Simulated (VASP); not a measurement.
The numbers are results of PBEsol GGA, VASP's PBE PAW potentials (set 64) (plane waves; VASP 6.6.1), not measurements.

A VASP calculation is set up with these files.

### KPOINTS
```
Automatic
0
G
1 1 1
0 0 0
```

### INCAR
```
! general
SYSTEM  = AlV
PREC    = Accurate
ENCUT   = 300   ! plane-wave cut-off (eV)
LREAL   = F   ! projection in real space or not
LASPH   = T

! electronic loop
EDIFF   = 1E-6   ! SCF stop (eV)
NELM    = 100
ALGO    = Normal   ! blocked Davidson
LMAXMIX = 4   ! l cut-off of mixed one-centre charges

! smearing
ISMEAR  = 0   ! Gaussian
SIGMA   = 0.1

! functional
GGA     = PS

! ions
ISIF    = 2   ! forces and stress, cell fixed

! output
LWAVE   = F
LCHARG  = F
```

File POSCAR:
```
AlV
1
    1.7681700000    -1.9561150000     0.0000000000
    1.7681700000     1.9561150000     0.0000000000
    0.0000000000     0.0000000000     4.0544100000
Al V
1 1
Direct
  0.0000000000   0.0000000000   0.0000000000
  0.5000000000   0.5000000000   0.5000000000
```

POTCAR, in this order: Al V_sv (PBE.64 set). Program: vasp_std.

Output

OSZICAR:
```
       N       E                     dE             d eps       ncg     rms          rms(c)
DAV:   1     0.825202124829E+02    0.82520E+02   -0.73351E+03    24   0.828E+02
DAV:   2    -0.212859385730E+02   -0.10381E+03   -0.10205E+03    24   0.318E+02
DAV:   3    -0.230159491868E+02   -0.17300E+01   -0.17177E+01    32   0.480E+01
DAV:   4    -0.230282536536E+02   -0.12304E-01   -0.12304E-01    24   0.430E+00
DAV:   5    -0.230284487416E+02   -0.19509E-03   -0.19509E-03    28   0.502E-01    0.234E+01
DAV:   6    -0.205420318520E+02    0.24864E+01   -0.67977E+00    24   0.389E+01    0.502E+00
DAV:   7    -0.203667403592E+02    0.17529E+00   -0.14325E-01    24   0.369E+00    0.288E+00
DAV:   8    -0.203269637490E+02    0.39777E-01   -0.11927E-01    24   0.310E+00    0.344E-01
DAV:   9    -0.203272444704E+02   -0.28072E-03   -0.61250E-03    24   0.695E-01    0.412E-01
DAV:  10    -0.203272070298E+02    0.37441E-04   -0.55782E-05    32   0.581E-02    0.417E-01
DAV:  11    -0.203272011382E+02    0.58916E-05   -0.17591E-04    24   0.129E-01    0.464E-01
DAV:  12    -0.203271980552E+02    0.30830E-05   -0.29073E-05    24   0.878E-02    0.182E-01
DAV:  13    -0.203271987955E+02   -0.74032E-06   -0.74405E-07    16   0.804E-03
   1 F= -.20327199E+02 E0= -.20327199E+02  d E =-.254922E-10
```

OUTCAR:
```
------------------------ aborting loop because EDIFF is reached ----------------------------------------
  FORCE on cell =-STRESS in cart. coord.  units (eV):
  Direction    XX          YY          ZZ          XY          YZ          ZX
  --------------------------------------------------------------------------------------
  Total      -12.4418999    -18.8030554     24.7071981      0.0000000      0.0000000      0.0000000
  in kB     -710.7571285  -1074.1450876   1411.4256905      0.0000000      0.0000000      0.0000000
  external PRESSURE =    -124.4921752 kB  Pullay stress =       0.0000000 kB
  volume of cell :       28.05
      direct lattice vectors                 reciprocal lattice vectors
     1.768170000 -1.956115000  0.000000000     0.282778240 -0.255608694  0.000000000
     1.768170000  1.956115000  0.000000000     0.282778240  0.255608694  0.000000000
     0.000000000  0.000000000  4.054410000     0.000000000  0.000000000  0.246645011
 POSITION                                       TOTAL-FORCE (eV/Angst)
 -----------------------------------------------------------------------------------
      0.00000      0.00000      0.00000        -0.000000     -0.000000      0.000000
      1.76817      0.00000      2.02720         0.000000      0.000000      0.000000
 -----------------------------------------------------------------------------------
    total drift:                                0.000000      0.000000      0.000000
  FREE ENERGIE OF THE ION-ELECTRON SYSTEM (eV)
  ---------------------------------------------------
  free  energy   TOTEN  =       -20.3271987955 eV

  energy  without entropy=      -20.3271987954  energy(sigma->0) =      -20.32719880
```
(Selected blocks of OUTCAR.)

### OUTCAR
```
 val. band max:        8.2643467365   @ k =   0.0000   0.0000   0.0000

 cond. band min:      10.4809036524   @ k =   0.0000   0.0000   0.0000


 Fermi energy:         8.7282184656

 k-point     1 :       0.0000    0.0000    0.0000
  band No.  band energies     occupation
      1     -54.6951      2.00000
      2     -29.0696      2.00000
      3     -28.1354      2.00000
      4     -28.0669      2.00000
      5      -0.8668      2.00000
      6       6.9445      2.00000
      7       8.0628      2.00000
      8       8.2643      2.00000
      9      10.4809      0.00000
     10      10.7799      0.00000
     11      11.9808      0.00000
     12      14.3246      0.00000
```

At this cut-off the stress carries a Pulay error, which pulls relaxed volumes low.

The structure comes from a computed database's AlV entry; how it stands against other phases isn't given here. The cell was not relaxed at this level. The k-mesh is coarse (spacing up to 2.40 per Å, 2π included), and a single k-point is far too few for a metal such as this: the gap between filled and empty levels is an artefact of the mesh, and the energy and the huge stresses aren't converged and say nothing reliable about the cell. The run is one of a series of settings (KPOINTS 1×1×1 Γ-centred mesh against the base run), some of them coarse on purpose. The run is not spin-polarised, so no magnetic state was tried.
